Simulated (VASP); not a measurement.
Computed with PW91 GGA, VASP's PBE PAW potentials (set 64) (plane waves; VASP).

VASP ran on this input.

**INCAR**
```
! general
SYSTEM =Au atom
PREC   =Normal
ENCUT  =520
LREAL  =.FALSE.
LASPH  =.TRUE.
ISYM   =0

! electronic loop
EDIFF  =1E-6
NELM   =200
ALGO   =All
LMAXMIX=6

! smearing
ISMEAR =0
SIGMA  =0.01

! functional
GGA    =91

! spin
ISPIN  =2
MAGMOM =1
NUPDOWN=1

! output
LWAVE  =.FALSE.
LCHARG =.FALSE.
LORBIT =10
```

File POSCAR:
```
Au atom
1
   12.0000000000     0.0000000000     0.0000000000
    0.0000000000    12.5000000000     0.0000000000
    0.0000000000     0.0000000000    13.0000000000
Au
1
Direct
  0.0000000000   0.0000000000   0.0000000000
```

**KPOINTS**
```
Automatic mesh
0
Gamma
1 1 1
0 0 0
```

POTCAR, in this order: Au (PBE.64 set). Program: vasp_gam. Read from the step before: WAVECAR.

The resulting files:

**OSZICAR**
```
       N       E                     dE             d eps       ncg     rms           ort
SDA:   1    -0.170715035392E+00   -0.17072E+00    0.00000E+00    10   0.176E-01   0.000E+00
CGA:   2    -0.173677951467E+00   -0.29629E-02   -0.29632E-02    10   0.206E-02   0.406E-04
CGA:   3    -0.174315022340E+00   -0.63707E-03   -0.63782E-03    10   0.761E-04  -0.677E-05
CGA:   4    -0.174341572408E+00   -0.26550E-04   -0.26762E-04    10   0.673E-05  -0.145E-05
CGA:   5    -0.174344064707E+00   -0.24923E-05   -0.25282E-05    10   0.131E-05  -0.223E-06
SDA:   6    -0.174344428232E+00   -0.36353E-06   -0.87871E-06    10   0.271E-05  -0.113E-05
   1 F= -.17434443E+00 E0= -.17434443E+00  d E =-.142958E-13  mag=     1.0000
```

File OUTCAR:
```
------------------------ aborting loop because EDIFF is reached ----------------------------------------
  FORCE on cell =-STRESS in cart. coord.  units (eV):
  Direction    XX          YY          ZZ          XY          YZ          ZX
  --------------------------------------------------------------------------------------
  Total       -0.0134323     -0.0116791     -0.0135129      0.0000001      0.0000001     -0.0000002
  in kB       -0.0110364     -0.0095959     -0.0111026      0.0000001      0.0000000     -0.0000002
  external PRESSURE =      -0.0105783 kB  Pullay stress =       0.0000000 kB
  volume of cell :     1950.00
      direct lattice vectors                 reciprocal lattice vectors
    12.000000000  0.000000000  0.000000000     0.083333333  0.000000000  0.000000000
     0.000000000 12.500000000  0.000000000     0.000000000  0.080000000  0.000000000
     0.000000000  0.000000000 13.000000000     0.000000000  0.000000000  0.076923077
 POSITION                                       TOTAL-FORCE (eV/Angst)
 -----------------------------------------------------------------------------------
      0.00000      0.00000      0.00000         0.000000     -0.000000      0.000000
 -----------------------------------------------------------------------------------
    total drift:                                0.000000     -0.000000      0.000000
  FREE ENERGIE OF THE ION-ELECTRON SYSTEM (eV)
  ---------------------------------------------------
  free  energy   TOTEN  =        -0.1743444282 eV

  energy  without entropy=       -0.1743444282  energy(sigma->0) =       -0.17434443

 total charge

# of ion       s       p       d       tot
------------------------------------------
    1        0.466   0.000   9.031   9.497

 magnetization (x)

# of ion       s       p       d       tot
------------------------------------------
    1        0.466   0.000  -0.025   0.442
```
(Selected blocks of OUTCAR.)

The atom is in its ground configuration: a full 5d shell and one unpaired 6s electron.

The cell is a free atom in a box.
